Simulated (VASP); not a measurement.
# BiHSe in VASP: notebook

BiHSe is run at these levels: LDA; tasks: single point.

All numbers are computed with VASP 6.6.1; they aren't measurements. Logs are shortened: lines on timing, memory, paths and dates and some standing lists are left out, and cuts for length are marked.

### 1 The cell of the first run

It takes space group Amm2 (No. 38, orthorhombic). The conventional cell has a = 4.054 Å, b = 3.906 Å, c = 6.765 Å, α = 90.00°, β = 90.00°, γ = 90.00°. Within 2.9 Å of Bi (site symmetry mm2) lie 3 H at 2.04 to 2.79 Å and 2 Se at 2.82 Å. Within 2.9 Å of H (site symmetry mm2) lie 3 Bi at 2.04 to 2.79 Å and 2 Se at 2.86 Å. Se (site symmetry mm2) has 6 Bi at 2.82 to 3.15 Å and 6 H at 2.86 to 3.13 Å within 3.7 Å.

### 2 Single point, LDA (atoms displaced along a vibrational mode)

Contents of INCAR:

```
  PREC = Accurate
  ENCUT = 520
  EDIFF = 1E-6
  ISMEAR = 1
  SIGMA = 0.15
  LREAL = False
  LASPH = True
  NELM = 100
  ALGO = Normal
  ISIF = 2
  LWAVE = False
  LCHARG = False
  GGA = CA
  NBANDS = 18
```

Contents of KPOINTS:

```
Automatic mesh
0
Gamma
  12 12 10
```

Contents of POSCAR:

```
BiHSe
1.0
    3.9056482505      0.0000033940      0.0000000000
   -1.9528270645      3.3823889062      0.0000000000
    0.0000000000      0.0000000000      4.0544953248
Bi H Se
1 1 1
Direct
   -0.0121505700     -0.0243011400      0.0000000000
    0.3998543318      0.7997086635      0.0000000000
    0.6979715484      0.3959430967      0.5000000000
```

Potentials or basis: VASP PAW LDA potentials, release 64 (Bi_d, H, Se).

Command:

```bash
$ cat potpaw_LDA.64/Bi_d/POTCAR potpaw_LDA.64/H/POTCAR potpaw_LDA.64/Se/POTCAR > POTCAR
$ mpirun -np 1 vasp_std > vasp.out
```

OUTCAR:

```text
PREC = Accurate
   ENCUT = 520
   EDIFF = 1E-6
   ISMEAR = 1
   LREAL = False
   LASPH = True
   NELM = 100
   ISIF = 2
   GGA = CA

 ion  position               nearest neighbor table
   1  0.988  0.976  0.000-   2 2.04   2 2.04   3 2.82   3 2.82   3 3.15   3 3.15   3 3.15   3 3.15

   2  0.400  0.800  0.000-   1 2.04   1 2.04
   3  0.698  0.396  0.500-   1 2.82   1 2.82   1 3.15   1 3.15   1 3.15   1 3.15

  LATTYP: Found a hexagonal cell.
 ALAT       =     3.9056482505
 C/A-ratio  =     1.0381107219

  Lattice vectors:

 A1 = (   3.9056482505,   0.0000033940,   0.0000000000)
 A2 = (  -1.9528270645,   3.3823889062,   0.0000000000)
 A3 = (   0.0000000000,   0.0000000000,   4.0544953248)

Analysis of symmetry for initial positions (statically):
=====================================================================
 Subroutine PRICEL returns:
 Original cell was already a primitive cell.

 Routine SETGRP: Setting up the symmetry group for a
 hexagonal supercell.

 Subroutine GETGRP returns: Found  4 space group operations
 (whereof  4 operations were pure point group operations)
 out of a pool of 24 trial point group operations.

The static configuration has the point symmetry C_2v.

Analysis of symmetry for dynamics (positions and initial velocities):
=====================================================================
 Subroutine PRICEL returns:
 Original cell was already a primitive cell.

 Routine SETGRP: Setting up the symmetry group for a
 hexagonal supercell.

 Subroutine GETGRP returns: Found  4 space group operations
 (whereof  4 operations were pure point group operations)
 out of a pool of 24 trial point group operations.

The dynamic configuration has the point symmetry C_2v.

 Subroutine INISYM returns: Found  4 space group operations
 (whereof  4 operations are pure point group operations),
 and found     1 'primitive' translations

----------------------------------------------------------------------------------------

                                     Primitive cell

  volume of cell :      53.5616

  direct lattice vectors                    reciprocal lattice vectors
     3.905648251  0.000003394  0.000000000     0.256039314  0.147824663  0.000000000
    -1.952827065  3.382388906  0.000000000    -0.000000257  0.295648882  0.000000000
     0.000000000  0.000000000  4.054495325     0.000000000  0.000000000  0.246639821

  length of vectors
     3.905648251  3.905648250  4.054495325     0.295648882  0.295648882  0.246639821

  position of ions in fractional coordinates (direct lattice)
     0.987849430  0.975698860  0.000000000
     0.399854332  0.799708663  0.000000000
     0.697971548  0.395943097  0.500000000

  ion indices of the primitive-cell ions
   primitive index   ion index
                 1           1
                 2           2
                 3           3

----------------------------------------------------------------------------------------

 KPOINTS: Automatic mesh

Automatic generation of k-mesh.
 Grid dimensions read from file:
 generate k-points for:   12   12   10

 Generating k-lattice:

  Cartesian coordinates                     Fractional coordinates (reciprocal lattice)
     0.021336609  0.012318722  0.000000000     0.083333333 -0.000000000  0.000000000
    -0.000000021  0.024637407  0.000000000     0.000000000  0.083333333  0.000000000
     0.000000000  0.000000000  0.024663982     0.000000000  0.000000000  0.100000000

  Length of vectors
     0.024637407  0.024637407  0.024663982

  Shift w.r.t. Gamma in fractional coordinates (k-lattice)
     0.000000000  0.000000000  0.000000000

 Subroutine IBZKPT returns following result:
 ===========================================

 Found    258 irreducible k-points:

 Following reciprocal coordinates:
            Coordinates               Weight
  0.000000  0.000000  0.000000      1.000000
  0.083333  0.000000  0.000000      4.000000
 -0.000000  0.083333  0.000000      2.000000
  0.166667  0.000000  0.000000      4.000000
  0.000000  0.166667  0.000000      2.000000
  0.250000  0.000000  0.000000      4.000000
[... 16 lines left out ...]
 -0.083333  0.416667  0.000000      4.000000
 -0.416667  0.333333  0.000000      4.000000
 [... further k-points ...]
   k-points           NKPTS =    258   k-points in BZ     NKDIM =    258   number of bands    NBANDS=     18
   number of dos      NEDOS =    301   number of ions     NIONS =      3
   total plane-waves  NPLWV =  27000
   dimension x,y,z NGX =    30 NGY =   30 NGZ =   30
   dimension x,y,z NGXF=    60 NGYF=   60 NGZF=   60
   ions per type =               1   1   1
   NGX,Y,Z   is equivalent  to a cutoff of  12.77, 12.77, 12.30 a.u.
   NGXF,Y,Z  is equivalent  to a cutoff of  25.54, 25.54, 24.60 a.u.
 SYSTEM =  unknown system
   PREC   = accura    normal or accurate (medium, high low for compatibility)
   ISTART =      0    job   : 0-new  1-cont  2-samecut
   ICHARG =      2    charge: 1-file 2-atom 10-const
   ISPIN  =      1    spin polarized calculation?
   LNONCOLLINEAR =      F non collinear calculations
   LSORBIT =      F    spin-orbit coupling
   LASPH  =      T    aspherical Exc in radial PAW
   ENCUT  =  520.0 eV  38.22 Ry    6.18 a.u.   7.26  7.26  7.54*2*pi/ulx,y,z
   NELM   =    100;   NELMIN=  2; NELMDL= -5     # of ELM steps
   EDIFF  = 0.1E-05   stopping-criterion for ELM
   LREAL  =      F    real-space projection
   EDIFFG = 0.1E-04   stopping-criterion for IOM
   NSW    =      0    number of steps for IOM
   IBRION =     -1    ionic relax: 0-MD 1-quasi-New 2-CG
   NFREE  =      0    steps in history (QN), initial steepest desc. (CG)
   ISIF   =      2    stress and relaxation
   ISYM   =      2    0-nonsym 1-usesym 2-fastsym
   POTIM  = 0.5000    time-step for ionic-motion
   TEBEG  =    0.0;   TEEND  =   0.0 temperature during run
   PSTRESS=    0.0 pullay stress
   NELECT =      22.0000    total number of electrons
   NUPDOWN=      -1.0000    fix difference up-down
   EMIN   =  10.00;   EMAX   =-10.00  energy-range for DOS
   EFERMI =   0.00;   METHOD = LEGACY
   ISMEAR =     1;   SIGMA  =   0.15  broadening in eV -4-tet -1-fermi 0-gaus
   EFERMI_NEDOS =   21; number of points for ismear=-14 and -15
   IALGO  =     38    algorithm
   IMIX   =      4    mixing-type and parameters
     AMIX     =   0.40;   BMIX     =  1.00
     AMIX_MAG =   1.60;   BMIX_MAG =  1.00
  volume/ion in A,a.u.               =      17.85       120.48
  Fermi-wavevector in a.u.,A,eV,Ry     =   1.216927  2.299658 20.149019  1.480911
  Thomas-Fermi vector in A             =   2.352264
   LORBIT       =      0    0 simple, 1 ext, 2 COOP (PROOUT), +10 PAW based schemes
   GGA     = CA    functional components
   LHFCALC =     F    Hartree Fock is set to
   AEXX    =    0.0000 exact exchange contribution
   IVDW    =     0    specifies the selected vdW correction
   LEPSILON=     F    determine dielectric tensor
   LRPA    =     F    only Hartree local field effects (RPA)
 non-spin polarized calculation
 Methfessel and Paxton  Order N= 1 SIGMA  =   0.15
  energy-cutoff  :      520.00
  volume of cell :       53.56
 maximum number of plane-waves:      1467
 NGX is ok and might be reduce to    30
   NGX = 15   NGY = 15   NGZ = 15

 number of electron      22.0000000 magnetization

 Free energy of the ion-electron system (eV)
  ---------------------------------------------------
  ext. energy  EPLUGINS =         0.00000000
  ---------------------------------------------------
  free energy    TOTEN  =       -12.09836016 eV

  energy without entropy =      -12.09837666  energy(sigma->0) =      -12.09836566

 E-fermi :   6.6266     XC(G=0): -10.6130

 val. band max:        6.6149772860   @ k =  -0.0000   0.0833   0.5000
 cond. band min:       6.6779687138   @ k =   0.3333   0.3333   0.0000
 fundamental gap:      0.0629914278
 Fermi energy:         6.6266295012

 k-point     1 :       0.0000    0.0000    0.0000
  band No.  band energies     occupation
      1     -16.6659      2.00000
      2     -16.6174      2.00000
      3     -16.6152      2.00000
      4     -16.5922      2.00000
      5     -16.5614      2.00000
      6      -8.5483      2.00000
[... 10 lines left out ...]
     17      17.1089      0.00000
     18      17.2390      0.00000

 k-point     2 :       0.0833    0.0000    0.0000
  band No.  band energies     occupation
      1     -16.6635      2.00000
      2     -16.6159      2.00000
      3     -16.6145      2.00000
      4     -16.5915      2.00000
      5     -16.5627      2.00000
      6      -8.4768      2.00000
[... 10 lines left out ...]
     17      16.4004      0.00000
     18      16.9491      0.00000

 k-point     3 :      -0.0000    0.0833    0.0000
  band No.  band energies     occupation
      1     -16.6640      2.00000
      2     -16.6182      2.00000
      3     -16.6169      2.00000
      4     -16.5888      2.00000
      5     -16.5618      2.00000
      6      -8.4710      2.00000
[... 10 lines left out ...]
     17      16.7679      0.00000
     18      17.3976      0.00000

 k-point     4 :       0.1667    0.0000    0.0000
  band No.  band energies     occupation
      1     -16.6576      2.00000
      2     -16.6181      2.00000
      3     -16.6078      2.00000
      4     -16.5872      2.00000
      5     -16.5660      2.00000
      6      -8.2667      2.00000
[... 375 lines left out ...]
      4     -16.5750      2.00000
      5     -16.5584      2.00000
      6      -7.2507      2.00000
[... 10 lines left out ...]
     17      16.0723      0.00000
     18      17.1665      0.00000

 k-point    23 :      -0.0833    0.4167    0.0000
  band No.  band energies     occupation
      1     -16.6498      2.00000
      2     -16.6375      2.00000
      3     -16.6149      2.00000
      4     -16.5671      2.00000
      5     -16.5501      2.00000
      6      -7.0467      2.00000
[... 10 lines left out ...]
     17      15.6339      0.00000
     18      17.6821      0.00000

 k-point    24 :      -0.4167    0.3333    0.0000
  band No.  band energies     occupation
      1     -16.6454      2.00000
      2     -16.6251      2.00000
      3     -16.5948      2.00000
      4     -16.5778      2.00000
      5     -16.5543      2.00000
      6      -7.2949      2.00000
[... 10 lines left out ...]
     17      15.2144      0.00000
     18      17.2485      0.00000

 [... further k-points ...]

------------------------ aborting loop because EDIFF is reached ----------------------------------------

  FORCE on cell =-STRESS in cart. coord.  units (eV):
  Direction    XX          YY          ZZ          XY          YZ          ZX
  --------------------------------------------------------------------------------------
  -------------------------------------------------------------------------------------
  Total        1.7448859      1.3687557      0.4743064      0.0000003      0.0000000      0.0000000
  in kB       52.1944023     40.9432990     14.1878265      0.0000098      0.0000000      0.0000000
  external PRESSURE =      35.7751759 kB  Pullay stress =       0.0000000 kB

 VOLUME and BASIS-vectors are now :
 -----------------------------------------------------------------------------
  energy-cutoff  :      520.00
  volume of cell :       53.56
      direct lattice vectors                 reciprocal lattice vectors
     3.905648251  0.000003394  0.000000000     0.256039314  0.147824663  0.000000000
    -1.952827065  3.382388906  0.000000000    -0.000000257  0.295648882  0.000000000
     0.000000000  0.000000000  4.054495325     0.000000000  0.000000000  0.246639821

 POSITION                                       TOTAL-FORCE (eV/Angst)
 -----------------------------------------------------------------------------------
      1.95282      3.30020      0.00000        -0.000000      0.252927      0.000000
     -0.00000      2.70493      0.00000         0.000000     -0.338336      0.000000
      1.95282      1.33924      2.02725        -0.000000      0.085410      0.000000
 -----------------------------------------------------------------------------------
    total drift:                                0.000000     -0.000111      0.000000

  FREE ENERGIE OF THE ION-ELECTRON SYSTEM (eV)
  ---------------------------------------------------
  free  energy   TOTEN  =       -12.0983601585 eV

  energy  without entropy=      -12.0983766649  energy(sigma->0) =      -12.09836566
```

Run time: 2.4 min. Hardware: 1 thread of Intel Xeon Platinum 8488C (Sapphire Rapids), shared host; peak memory 0.36 GiB.

What came out:

| Quantity | Value |
| --- | --- |
| Free energy | -12.0984 eV |
| Pressure | 3.6 GPa |
| Largest force | 0.338 eV/Å |
| Band gap on the k mesh | zero (bands 11 and 12 overlap by 0.72 eV) |

Forces on the atoms (eV/Å):
```
Bi   0.000  0.253  0.000
H    0.000 -0.338  0.000
Se   0.000  0.085  0.000
```

Levels at points of the mesh, in eV from the Fermi level:
| k point | band 8 | band 9 | band 10 | band 11 | band 12 | band 13 | band 14 | band 15 |
| --- | --- | --- | --- | --- | --- | --- | --- | --- |
| (0.00, 0.00, 0.00) | -4.21 | -2.30 | -1.19 | -0.06 | 1.07 | 3.15 | 4.11 | 4.93 |
| (0.50, 0.00, 0.00) | -5.97 | -3.31 | -2.65 | -1.10 | 1.53 | 2.08 | 4.76 | 7.28 |
| (0.00, 0.50, 0.00) | -3.60 | -3.17 | -1.97 | -1.46 | 0.19 | 1.23 | 3.19 | 7.53 |
| (0.00, 0.00, 0.50) | -1.32 | -0.82 | -0.73 | 0.14 | 0.31 | 1.60 | 1.85 | 7.28 |
| (0.50, 0.00, 0.50) | -6.97 | -5.16 | -2.25 | -1.75 | 0.84 | 1.71 | 7.87 | 8.38 |
| (0.00, 0.50, 0.50) | -6.28 | -5.84 | -1.50 | -1.38 | -0.18 | 2.71 | 6.23 | 7.63 |

Caveat: the cell differs from its parent crystal (atoms displaced along a vibrational mode); the cell stands under pressure; spin-orbit coupling is left out, which moves the levels of the heavy elements.

### 3 Single point, LDA (atoms displaced along a vibrational mode)

Contents of INCAR:

```
SYSTEM = BiHSe
  ALGO = Normal
  EDIFF = 1E-7
  ENCUT = 520
  GGA = CA
  ISIF = 2
  ISMEAR = 1
  LASPH = .True.
  LCHARG = .True.
  LELF = .True.
  LREAL = .False.
  LVHAR = .True.
  LWAVE = .False.
  NBANDS = 18
  NELM = 80
  PREC = Accurate
  SIGMA = 0.15
```

Contents of KPOINTS:

```
k-points
0
Gamma
  12 12 10
  0 0 0
```

Contents of POSCAR:

```
BiHSe
1.0
    3.9056482505      0.0000033940      0.0000000000
   -1.9528270645      3.3823889062      0.0000000000
    0.0000000000      0.0000000000      4.0544953248
Bi H Se
1 1 1
Direct
    0.0091339502     -0.0020124585      0.0000000000
    0.2833274910      0.6776843186      0.0000000000
    0.6431338422      0.3385182569      0.5000000000
```

Potentials or basis: VASP PAW LDA potentials, release 64 (Bi_d, H, Se).

Command:

```bash
$ cat potpaw_LDA.64/Bi_d/POTCAR potpaw_LDA.64/H/POTCAR potpaw_LDA.64/Se/POTCAR > POTCAR
$ mpirun -np 1 vasp_std > vasp.out
```

Wall time 5 min (1 thread of Intel Xeon Platinum 8488C (Sapphire Rapids), shared host); peak memory 0.52 GiB.

It converged, with:

```yaml
Free_energy: -12.1354 eV
Pressure: 1.4 GPa
Largest_force: 0.186 eV/Å
Band_gap_on_the_k_mesh: zero (bands 11 and 12 overlap by 0.35 eV)
```

Forces on the atoms (eV/Å):
```
Bi   0.082 -0.033  0.000
H    0.097 -0.014  0.000
Se  -0.180  0.046  0.000
```

Stress tensor (GPa, compression positive):
```
 2.01 -0.24  0.00
-0.24  1.66  0.00
 0.00  0.00  0.38
```

Levels at points of the mesh, in eV from the Fermi level:
```tsv
k point	band 8	band 9	band 10	band 11	band 12	band 13	band 14	band 15
(0.00, 0.00, 0.00)	-3.98	-1.93	-1.31	-0.12	1.87	2.65	4.05	5.00
(0.50, 0.00, 0.00)	-4.47	-3.09	-1.92	-1.18	0.68	2.02	3.69	7.40
(0.00, 0.50, 0.00)	-4.93	-3.13	-2.08	-1.11	0.97	2.17	4.04	7.34
(0.50, 0.50, 0.00)	-5.73	-3.29	-2.37	-0.87	1.58	2.98	3.76	7.28
(0.00, 0.00, 0.50)	-0.95	-0.76	-0.51	0.06	0.22	1.76	2.11	7.36
(0.50, 0.00, 0.50)	-6.42	-5.47	-1.56	-1.44	0.23	2.34	6.79	8.02
(0.00, 0.50, 0.50)	-6.58	-5.33	-1.74	-1.49	0.46	2.13	7.12	8.17
(0.50, 0.50, 0.50)	-6.66	-4.99	-1.58	-1.50	0.01	1.62	7.73	8.54
```

Caveat: the cell differs from its parent crystal (atoms displaced along a vibrational mode); spin-orbit coupling is left out, which moves the levels of the heavy elements.
